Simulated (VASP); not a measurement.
VASP runs on CdPt3 (space group Cmmm) share one base input (PBEsol GGA, plane waves, VASP's PBE PAW potentials (set 64)) and change the settings named in each case.

### INCAR
```
NELM=100   # most electronic steps
EDIFF=1E-6
SIGMA=0.05
LWAVE=.FALSE.
LREAL=.FALSE.   # projection in real space or not
LCHARG=.FALSE.
GGA=PS   # PBEsol
LASPH=.TRUE.
LMAXMIX=6
ENCUT=300   # plane-wave cut-off (eV)
PREC=Accurate
SYSTEM=CdPt3
ALGO=Normal   # blocked Davidson
ISMEAR=-1   # Fermi-Dirac
ISIF=2
```

### POSCAR
```
CdPt3
1
    2.8857250000    -3.9310100000     0.0000000000
    2.8857250000     3.9310100000     0.0000000000
    0.0000000000     0.0000000000     2.8346900000
Cd Pt
1 3
Direct
  0.0000000000   0.0000000000   0.0000000000
  0.5000000000   0.5000000000   0.0000000000
  0.0000000000   0.5000000000   0.5000000000
  0.5000000000   0.0000000000   0.5000000000
```

**KPOINTS**
```
Automatic mesh
0
Gamma
5 5 8
0 0 0
```

POTCAR, in this order: Cd Pt (PBE.64 set). Program: vasp_std.

| change | E(σ→0) (eV/atom) | pressure (GPa) | −TS (eV) |
|---|---|---|---|
| base run | -5.7144 | -5.39 | -0.0179 |
| GGA removed, POTCAR Cd Pt (LDA.64 set) | -6.1984 | ___ | ___ |
| GGA_COMPAT = .FALSE., LNONCOLLINEAR = .TRUE., LSORBIT = .TRUE., MAGMOM = 0.0 0.0 0.0 0.0 0.0 0.0 0.0 0.0 0.0 0.0 0.0 0.0, program vasp_ncl | -5.9900 | ___ | ___ |
| KPOINTS 1×1×1 Γ-centred mesh | -4.8552 | 3.32 | -0.1998 |

**Question.** Fill in the missing entries.

**Answer.** 
- GGA_COMPAT = .FALSE., LNONCOLLINEAR = .TRUE., LSORBIT = .TRUE., MAGMOM = 0.0 0.0 0.0 0.0 0.0 0.0 0.0 0.0 0.0 0.0 0.0 0.0, program vasp_ncl, pressure (GPa): -5.12
- GGA_COMPAT = .FALSE., LNONCOLLINEAR = .TRUE., LSORBIT = .TRUE., MAGMOM = 0.0 0.0 0.0 0.0 0.0 0.0 0.0 0.0 0.0 0.0 0.0 0.0, program vasp_ncl, −TS (eV): -0.0242
- GGA removed, POTCAR Cd Pt (LDA.64 set), pressure (GPa): -9.63
- GGA removed, POTCAR Cd Pt (LDA.64 set), −TS (eV): -0.0183

Energies of different potentials or functionals have different zeros.  Unless said otherwise, spin-orbit coupling is left out, though it shifts the bands of the heavy elements here. At 300 eV the pressure can carry a Pulay error.

Left out are runs that ran out of time, are held back, or changed the cell or the kind of run, fixed moments of cells without a moment, rows past the twelfth, gaps on odd meshes, pressures of charged cells and columns that move by less than the noise.

The structure comes from a computed database's CdPt3 entry (Cmmm); how it stands against other phases isn't given here. The cell was not relaxed at this level.
